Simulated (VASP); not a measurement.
Crystal: InGaO2.

```
CELL_PARAMETERS angstrom
1.54287 1.02737 6.71510
-3.04366 1.98427 13.42988
-0.01999 -1.62389 6.66258
ATOMIC_POSITIONS crystal
In 0.99962 0.99089 0.02259
In 0.98472 0.51132 0.00338
Ga 0.48923 0.24746 0.51557
Ga 0.47523 0.74979 0.52180
O 0.12747 0.05809 0.11197
O 0.12903 0.56290 0.10174
O 0.91365 0.45335 0.83886
O 0.90463 0.93412 0.89293
```

The cell was built by a generator and needn't be a form met in nature.

```yaml
Program: VASP 6.6.1
Task: relaxation of cell and atoms
Functional: PBE
Potentials_or_basis: VASP PAW PBE potentials, release 64 (In_d, Ga_d, O)
Cutoff: 520 eV
k_mesh: 7 × 4 × 7
Occupations: gaussian, width 0.15 eV
Spin: no spin polarisation
```

At the start: pressure -1.2 GPa; volume 13.51 Å³/atom.

Question: How do energy, volume and symmetry change on relaxing?

Answer: Over 13 steps the energy falls by 41.7 meV/atom and the volume is 13.23 Å³/atom (-2.1 %); space group C2 (No. 5, to 0.05 Å).

The path:
```csv
step,energy change (eV),largest force (eV/Å),pressure (GPa),volume (Å³)
1,0.0000,1.6102,-1.24,108.06
2,-0.2600,0.6485,-0.39,106.40
3,-0.2632,0.6090,-0.18,106.19
4,-0.3202,0.2213,0.52,105.63
5,-0.3236,0.1675,0.46,105.48
6,-0.3311,0.0988,-0.29,106.07
7,-0.3314,0.0932,-0.46,106.17
8,-0.3329,0.0575,0.32,105.69
9,-0.3329,0.0565,0.08,105.78
10,-0.3329,0.0571,0.33,105.75
11,-0.3329,0.0578,0.07,105.76
12,-0.3329,0.0560,0.16,105.76
13,-0.3335,0.0260,0.17,105.83
```

Final structure:
```yaml
crystal:
  lattice:
    - [1.51687, 0.87963, 6.61829]
    - [-3.04768, 1.75817, 13.23916]
    - [-0.00334, -1.74988, 6.61876]
  atoms:
    - { symbol: In, position: [0.99522, 0.00105, 0.00843] }
    - { symbol: In, position: [0.99602, 0.50109, 0.00814] }
    - { symbol: Ga, position: [0.50646, 0.25096, 0.49785] }
    - { symbol: Ga, position: [0.50508, 0.75109, 0.49863] }
    - { symbol: O, position: [0.11929, 0.05901, 0.11408] }
    - { symbol: O, position: [0.12064, 0.55893, 0.11316] }
    - { symbol: O, position: [0.89156, 0.44304, 0.88294] }
    - { symbol: O, position: [0.88931, 0.94278, 0.88561] }
```

Timing: the PBE cell relaxation behind this (8 atoms in its input) took 51 min (wall time) on 4 MPI ranks of Intel Xeon Platinum 8259CL (Skylake/Cascade Lake). The command was `mpirun -np 4 vasp_std > vasp.out`. The host was shared with other jobs, which can slow a run.
